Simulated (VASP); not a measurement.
Computed with PBEsol GGA, VASP's PBE PAW potentials (set 64) (plane waves; VASP 6.6.1).

The input files of a VASP run:

### INCAR
```
ALGO = Normal
EDIFF = 1E-6
EDIFFG = -0.01
ENCUT = 300
GGA = PS
IBRION = 2
ISIF = 3
ISMEAR = -1
LASPH = .TRUE.
LCHARG = .FALSE.
LMAXMIX = 4
LREAL = .FALSE.
LWAVE = .FALSE.
NELM = 100
NSW = 50
PREC = Accurate
SIGMA = 0.02
SYSTEM = GaSe
```

**KPOINTS**
```
Automatic mesh
0
Gamma
5 5 1
0 0 0
```

### POSCAR
```
GaSe
1
    3.7734400000     0.0000000000     0.0000000000
   -1.8867200000     3.2678950000     0.0000000000
    0.0000000000     0.0000000000    16.5207900000
Ga Se
4 4
Direct
  0.0000000000   0.0000000000   0.0739200000
  0.0000000000   0.0000000000   0.9260800000
  0.6666670000   0.3333330000   0.4261300000
  0.6666670000   0.3333330000   0.5738700000
  0.6666670000   0.3333330000   0.8561700000
  0.6666670000   0.3333330000   0.1438300000
  0.3333330000   0.6666670000   0.6438100000
  0.3333330000   0.6666670000   0.3561900000
```

POTCAR, in this order: Ga_d Se (PBE.64 set). Program: vasp_std.

The resulting files:

OSZICAR:
```
...
DAV:   2    -0.331668899967E+02    0.19095E-02   -0.33040E-02   554   0.169E+00    0.230E-01
DAV:   3    -0.331654315215E+02    0.14585E-02   -0.39160E-03   685   0.419E-01    0.869E-02
DAV:   4    -0.331653031002E+02    0.12842E-03   -0.86149E-04   530   0.164E-01    0.211E-02
DAV:   5    -0.331653054340E+02   -0.23338E-05   -0.79858E-05   570   0.776E-02    0.101E-02
DAV:   6    -0.331653058831E+02   -0.44912E-06   -0.13208E-05   519   0.313E-02    0.548E-03
DAV:   7    -0.331653058541E+02    0.29058E-07   -0.76426E-07   260   0.676E-03
  20 F= -.33165306E+02 E0= -.33165306E+02  d E =-.628352E-03
       N       E                     dE             d eps       ncg     rms          rms(c)
DAV:   1    -0.331794638475E+02   -0.14158E-01   -0.19441E+00   539   0.801E+00    0.928E-01
DAV:   2    -0.331715505736E+02    0.79133E-02   -0.13186E-01   562   0.340E+00    0.462E-01
DAV:   3    -0.331657587748E+02    0.57918E-02   -0.15735E-02   667   0.840E-01    0.177E-01
DAV:   4    -0.331652223518E+02    0.53642E-03   -0.35014E-03   530   0.330E-01    0.419E-02
DAV:   5    -0.331652311568E+02   -0.88050E-05   -0.33472E-04   578   0.159E-01    0.207E-02
DAV:   6    -0.331652330414E+02   -0.18846E-05   -0.53465E-05   556   0.629E-02    0.114E-02
DAV:   7    -0.331652328722E+02    0.16922E-06   -0.35727E-06   420   0.130E-02
  21 F= -.33165233E+02 E0= -.33165233E+02  d E =-.555370E-03
       N       E                     dE             d eps       ncg     rms          rms(c)
DAV:   1    -0.331738565396E+02   -0.86235E-02   -0.12370E+00   523   0.659E+00    0.728E-01
DAV:   2    -0.331691694416E+02    0.46871E-02   -0.85578E-02   546   0.278E+00    0.361E-01
DAV:   3    -0.331656508263E+02    0.35186E-02   -0.11886E-02   683   0.681E-01    0.136E-01
DAV:   4    -0.331653581813E+02    0.29265E-03   -0.21011E-03   522   0.238E-01    0.340E-02
DAV:   5    -0.331653612549E+02   -0.30736E-05   -0.18920E-04   545   0.758E-02    0.124E-02
DAV:   6    -0.331653622150E+02   -0.96011E-06   -0.11919E-05   556   0.201E-02    0.636E-03
DAV:   7    -0.331653622710E+02   -0.56054E-07   -0.71510E-07   278   0.590E-03
  22 F= -.33165362E+02 E0= -.33165362E+02  d E =-.684769E-03
       N       E                     dE             d eps       ncg     rms          rms(c)
DAV:   1    -0.331675814948E+02   -0.22193E-02   -0.30626E-01   539   0.321E+00    0.366E-01
DAV:   2    -0.331663645971E+02    0.12169E-02   -0.20716E-02   562   0.135E+00    0.182E-01
DAV:   3    -0.331654461608E+02    0.91844E-03   -0.24595E-03   693   0.333E-01    0.686E-02
DAV:   4    -0.331653666053E+02    0.79555E-04   -0.54080E-04   530   0.130E-01    0.167E-02
DAV:   5    -0.331653678100E+02   -0.12047E-05   -0.49315E-05   578   0.616E-02    0.786E-03
DAV:   6    -0.331653680524E+02   -0.24237E-06   -0.83163E-06   467   0.247E-02
  23 F= -.33165368E+02 E0= -.33165368E+02  d E =-.690550E-03
       N       E                     dE             d eps       ncg     rms          rms(c)
DAV:   1    -0.331661132316E+02   -0.74542E-03   -0.10183E-01   531   0.187E+00    0.209E-01
DAV:   2    -0.331657025611E+02    0.41067E-03   -0.67799E-03   554   0.780E-01    0.104E-01
DAV:   3    -0.331654059911E+02    0.29657E-03   -0.92355E-04   693   0.195E-01    0.390E-02
DAV:   4    -0.331653816466E+02    0.24345E-04   -0.17801E-04   522   0.710E-02    0.959E-03
DAV:   5    -0.331653817201E+02   -0.73549E-07   -0.14900E-05   589   0.265E-02    0.396E-03
DAV:   6    -0.331653818200E+02   -0.99910E-07   -0.15961E-06   327   0.101E-02
  24 F= -.33165382E+02 E0= -.33165382E+02  d E =-.704318E-03
       N       E                     dE             d eps       ncg     rms          rms(c)
DAV:   1    -0.331655758379E+02   -0.19412E-03   -0.27172E-02   531   0.961E-01    0.108E-01
DAV:   2    -0.331654688938E+02    0.10694E-03   -0.18455E-03   570   0.403E-01    0.543E-02
DAV:   3    -0.331653871407E+02    0.81753E-04   -0.21957E-04   701   0.996E-02    0.202E-02
DAV:   4    -0.331653803614E+02    0.67793E-05   -0.47121E-05   522   0.381E-02    0.493E-03
DAV:   5    -0.331653804786E+02   -0.11720E-06   -0.40572E-06   472   0.174E-02
  25 F= -.33165380E+02 E0= -.33165380E+02  d E =-.702976E-03
       N       E                     dE             d eps       ncg     rms          rms(c)
DAV:   1    -0.331654668350E+02   -0.86474E-04   -0.11462E-02   539   0.623E-01    0.703E-02
DAV:   2    -0.331654198174E+02    0.47018E-04   -0.76883E-04   554   0.263E-01    0.353E-02
DAV:   3    -0.331653857572E+02    0.34060E-04   -0.98861E-05   675   0.648E-02    0.133E-02
DAV:   4    -0.331653827824E+02    0.29748E-05   -0.20142E-05   530   0.243E-02    0.320E-03
DAV:   5    -0.331653827266E+02    0.55816E-07   -0.14075E-06   258   0.103E-02
  26 F= -.33165383E+02 E0= -.33165383E+02  d E =-.705224E-03
       N       E                     dE             d eps       ncg     rms          rms(c)
DAV:   1    -0.331654030200E+02   -0.20238E-04   -0.28523E-03   531   0.310E-01    0.351E-02
DAV:   2    -0.331653915571E+02    0.11463E-04   -0.19428E-04   554   0.131E-01    0.177E-02
DAV:   3    -0.331653829446E+02    0.86125E-05   -0.22469E-05   635   0.321E-02    0.663E-03
DAV:   4    -0.331653822574E+02    0.68722E-06   -0.53263E-06   483   0.135E-02
  27 F= -.33165382E+02 E0= -.33165382E+02  d E =-.704755E-03
       N       E                     dE             d eps       ncg     rms          rms(c)
DAV:   1    -0.331664020973E+02   -0.10192E-02   -0.66520E-02   506   0.186E+00    0.216E-01
DAV:   2    -0.331658445756E+02    0.55752E-03   -0.74832E-03   586   0.905E-01    0.936E-02
DAV:   3    -0.331656313587E+02    0.21322E-03   -0.86074E-04   703   0.202E-01    0.329E-02
DAV:   4    -0.331656012025E+02    0.30156E-04   -0.12775E-04   554   0.633E-02    0.965E-03
DAV:   5    -0.331656011187E+02    0.83766E-07   -0.98591E-06   580   0.201E-02
  28 F= -.33165601E+02 E0= -.33165601E+02  d E =-.218861E-03
       N       E                     dE             d eps       ncg     rms          rms(c)
DAV:   1    -0.331658183924E+02   -0.21719E-03   -0.11880E-02   506   0.794E-01    0.915E-02
DAV:   2    -0.331657182796E+02    0.10011E-03   -0.13371E-03   591   0.380E-01    0.398E-02
DAV:   3    -0.331656795979E+02    0.38682E-04   -0.15345E-04   716   0.862E-02    0.140E-02
DAV:   4    -0.331656743648E+02    0.52331E-05   -0.23073E-05   559   0.269E-02    0.411E-03
DAV:   5    -0.331656744023E+02   -0.37468E-07   -0.14654E-06   302   0.842E-03
  29 F= -.33165674E+02 E0= -.33165674E+02  d E =-.292145E-03
       N       E                     dE             d eps       ncg     rms          rms(c)
DAV:   1    -0.331663569046E+02   -0.68254E-03   -0.47036E-02   506   0.157E+00    0.182E-01
DAV:   2    -0.331659602064E+02    0.39670E-03   -0.53022E-03   591   0.762E-01    0.789E-02
DAV:   3    -0.331658086269E+02    0.15158E-03   -0.61174E-04   708   0.171E-01    0.277E-02
DAV:   4    -0.331657874413E+02    0.21186E-04   -0.91131E-05   554   0.535E-02    0.812E-03
DAV:   5    -0.331657874147E+02    0.26597E-07   -0.69409E-06   538   0.169E-02
  30 F= -.33165787E+02 E0= -.33165787E+02  d E =-.405157E-03
       N       E                     dE             d eps       ncg     rms          rms(c)
DAV:   1    -0.331681625133E+02   -0.23751E-02   -0.18802E-01   506   0.314E+00    0.364E-01
DAV:   2    -0.331665730227E+02    0.15895E-02   -0.21227E-02   586   0.153E+00    0.158E-01
DAV:   3    -0.331659663165E+02    0.60671E-03   -0.24278E-03   703   0.343E-01    0.557E-02
DAV:   4    -0.331658794509E+02    0.86866E-04   -0.36974E-04   554   0.108E-01    0.161E-02
DAV:   5    -0.331658791371E+02    0.31376E-06   -0.28556E-05   636   0.347E-02    0.478E-03
DAV:   6    -0.331658792592E+02   -0.12209E-06   -0.57648E-06   443   0.178E-02
  31 F= -.33165879E+02 E0= -.33165879E+02  d E =-.497002E-03
```

### OUTCAR
```
------------------------ aborting loop because EDIFF is reached ----------------------------------------
  FORCE on cell =-STRESS in cart. coord.  units (eV):
  Direction    XX          YY          ZZ          XY          YZ          ZX
  --------------------------------------------------------------------------------------
  Total        0.0323707      0.0323707      0.0302890      0.0000000      0.0000000     -0.0000000
  in kB        0.2610154      0.2610155      0.2442303      0.0000000      0.0000000     -0.0000000
  external PRESSURE =       0.2554204 kB  Pullay stress =       0.0000000 kB
  volume of cell :      198.70
      direct lattice vectors                 reciprocal lattice vectors
     3.755725218 -0.000000000 -0.000000000     0.266260161  0.153725371 -0.000000000
    -1.877862609  3.252553548 -0.000000000    -0.000000000  0.307450742 -0.000000000
     0.000000000  0.000000000 16.265906225     0.000000000  0.000000000  0.061478284
 POSITION                                       TOTAL-FORCE (eV/Angst)
 -----------------------------------------------------------------------------------
      3.75573      0.00000      1.21528         0.000000     -0.000000     -0.009468
      0.00000      0.00000     15.05062         0.000000     -0.000000      0.009468
      1.87786      1.08418      6.91805        -0.000000     -0.000000      0.007901
      1.87786      1.08418      9.34786        -0.000000      0.000000     -0.007901
      1.87786      1.08418     13.88225        -0.000000     -0.000000     -0.006526
      1.87786      1.08418      2.38365         0.000000     -0.000000      0.006526
     -0.00000      2.16837     10.51641         0.000000     -0.000000      0.005168
     -0.00000      2.16837      5.74950         0.000000     -0.000000     -0.005168
 -----------------------------------------------------------------------------------
    total drift:                               -0.001366      0.000783      0.000000
  FREE ENERGIE OF THE ION-ELECTRON SYSTEM (eV)
  ---------------------------------------------------
  free  energy   TOTEN  =       -33.1658792592 eV

  energy  without entropy=      -33.1658792592  energy(sigma->0) =      -33.16587926

 reached required accuracy - stopping structural energy minimisation
```
(Selected blocks of OUTCAR.)

File CONTCAR:
```
GaSe
   1.00000000000000
     3.7557252183250642   -0.0000000000000000   -0.0000000000000000
    -1.8778626091625321    3.2525535476235747   -0.0000000000000000
     0.0000000000000000    0.0000000000000000   16.2659062253846542
  Ga              Se
     4     4
Direct
     1.0000000000000000    0.0000000000000000    0.0747134496340076
     0.0000000000000000    0.0000000000000000    0.9252865503659923
     0.6666669999999968    0.3333330000000032    0.4253096069435176
     0.6666669999999968    0.3333330000000032    0.5746903930564825
     0.6666669999999968    0.3333330000000032    0.8534570332844073
     0.6666669999999968    0.3333330000000032    0.1465429667155933
     0.3333330000000032    0.6666669999999968    0.6465305837787002
     0.3333330000000032    0.6666669999999968    0.3534694162212999
```

File OUTCAR:
```
 val. band max:        3.1110207582   @ k =   0.0000   0.0000   0.0000

 cond. band min:       4.0546395421   @ k =   0.0000   0.0000   0.0000


 Fermi energy:         3.5755999846

 k-point     1 :       0.0000    0.0000    0.0000
  band No.  band energies     occupation
      1     -11.9635      2.00000
      2     -11.9512      2.00000
      3     -11.8311      2.00000
      4     -11.8311      2.00000
      5     -11.8192      2.00000
      6     -11.8192      2.00000
      7     -11.7661      2.00000
      8     -11.7661      2.00000
      9     -11.7660      2.00000
     10     -11.7660      2.00000
     11     -11.7546      2.00000
     12     -11.7546      2.00000
     13     -11.7542      2.00000
     14     -11.7542      2.00000
     15     -11.6252      2.00000
     16     -11.6100      2.00000
     17     -11.6078      2.00000
     18     -11.6078      2.00000
     19     -11.5961      2.00000
     20     -11.5961      2.00000
     21     -11.0924      2.00000
     22     -10.9445      2.00000
     23     -10.8523      2.00000
     24     -10.6962      2.00000
     25      -3.9373      2.00000
     26      -3.6053      2.00000
     27      -1.5009      2.00000
     28      -0.5438      2.00000
     29       1.6044      2.00000
     30       1.7687      2.00000
     31       1.7687      2.00000
     32       1.8469      2.00000
     33       1.8469      2.00000
     34       1.8973      2.00000
     35       1.8973      2.00000
     36       1.9818      2.00000
     37       1.9818      2.00000
     38       3.1110      2.00000
     39       4.0546      0.00000
     40       4.9413      0.00000
     41       5.2945      0.00000
     42       5.3385      0.00000
     43       7.1058      0.00000
     44       7.1058      0.00000
     45       7.1573      0.00000

 k-point     2 :       0.2000    0.0000    0.0000
  band No.  band energies     occupation
      1     -11.9773      2.00000
      2     -11.9649      2.00000
      3     -11.9079      2.00000
...
```

At this cut-off the stress carries a Pulay error, which pulls relaxed volumes low. Energy and stress use the plane-wave basis of the starting cell.

The structure comes from a computed database's GaSe entry (P-6m2); how it stands against other phases isn't given here. This run relaxes it. Symmetry was kept, so distortions that lower it aren't found. The run is one of a series of settings (EDIFFG = -0.01, IBRION = 2, ISIF = 3, NSW = 50 against the base run), some of them coarse on purpose.
